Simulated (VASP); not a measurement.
Computed with LDA (Ceperley-Alder, Perdew-Zunger), VASP's LDA PAW potentials (set 64) (plane waves; VASP).

A VASP calculation is set up with these files.

**INCAR**
```
! general
SYSTEM  = Ta
PREC    = Accurate
ENCUT   = 400
LREAL   = .FALSE.
LASPH   = .TRUE.

! electronic loop
EDIFF   = 1E-6
NELM    = 100
ALGO    = Normal
LMAXMIX = 6

! smearing
ISMEAR  = 1
SIGMA   = 0.1

! ions
IBRION  = 2
NSW     = 60
ISIF    = 3
EDIFFG  = -0.01

! output
LWAVE   = .FALSE.
LCHARG  = .FALSE.
```

### KPOINTS
```
Automatic mesh
0
Gamma
14 14 14
0 0 0
```

File POSCAR:
```
Ta
1
   -1.6299259663     1.6299259663     1.6299259663
    1.6299259663    -1.6299259663     1.6299259663
    1.6299259663     1.6299259663    -1.6299259663
Ta
1
Direct
  1.0000000000   0.0000000000   1.0000000000
```

POTCAR, in this order: Ta_pv (LDA.64 set). Program: vasp_std.

What VASP printed:

File OSZICAR:
```
       N       E                     dE             d eps       ncg     rms          rms(c)
DAV:   1     0.368970017238E+02    0.36897E+02   -0.57696E+03  1872   0.965E+02
DAV:   2    -0.127262486158E+02   -0.49623E+02   -0.48838E+02  2423   0.220E+02
DAV:   3    -0.132987456060E+02   -0.57250E+00   -0.55004E+00  2100   0.237E+01
DAV:   4    -0.133022176411E+02   -0.34720E-02   -0.34713E-02  2205   0.157E+00
DAV:   5    -0.133022494046E+02   -0.31764E-04   -0.31763E-04  2163   0.106E-01    0.145E+01
DAV:   6    -0.129469880726E+02    0.35526E+00   -0.37384E-01  1942   0.722E+00    0.700E+00
DAV:   7    -0.128335853242E+02    0.11340E+00   -0.30483E-01  1965   0.617E+00    0.337E-01
DAV:   8    -0.128314359405E+02    0.21494E-02   -0.32621E-03  2022   0.791E-01    0.132E-01
DAV:   9    -0.128313633319E+02    0.72609E-04   -0.63568E-05  2211   0.742E-02    0.297E-02
DAV:  10    -0.128313633889E+02   -0.57013E-07   -0.33800E-06  2090   0.245E-02
   1 F= -.12831363E+02 E0= -.12831409E+02  d E =-.128314E+02
```

File OUTCAR:
```
------------------------ aborting loop because EDIFF is reached ----------------------------------------
  FORCE on cell =-STRESS in cart. coord.  units (eV):
  Direction    XX          YY          ZZ          XY          YZ          ZX
  --------------------------------------------------------------------------------------
  Total       -0.0004017     -0.0004017     -0.0004017      0.0000000     -0.0000000      0.0000000
  in kB       -0.0371586     -0.0371586     -0.0371586      0.0000000     -0.0000000      0.0000000
  external PRESSURE =      -0.0371586 kB  Pullay stress =       0.0000000 kB
  volume of cell :       17.32
      direct lattice vectors                 reciprocal lattice vectors
    -1.629925966  1.629925966  1.629925966     0.000000000  0.306762399  0.306762399
     1.629925966 -1.629925966  1.629925966     0.306762399  0.000000000  0.306762399
     1.629925966  1.629925966 -1.629925966     0.306762399  0.306762399  0.000000000
 POSITION                                       TOTAL-FORCE (eV/Angst)
 -----------------------------------------------------------------------------------
      0.00000      0.00000      0.00000         0.000000      0.000000      0.000000
 -----------------------------------------------------------------------------------
    total drift:                                0.000000      0.000000      0.000000
  FREE ENERGIE OF THE ION-ELECTRON SYSTEM (eV)
  ---------------------------------------------------
  free  energy   TOTEN  =       -12.8313633889 eV

  energy  without entropy=      -12.8314998653  energy(sigma->0) =      -12.83140888

 reached required accuracy - stopping structural energy minimisation
```
(Selected blocks of OUTCAR.)

The compound is Ta in the bcc structure. It was relaxed first. The start is the result of an earlier pass.
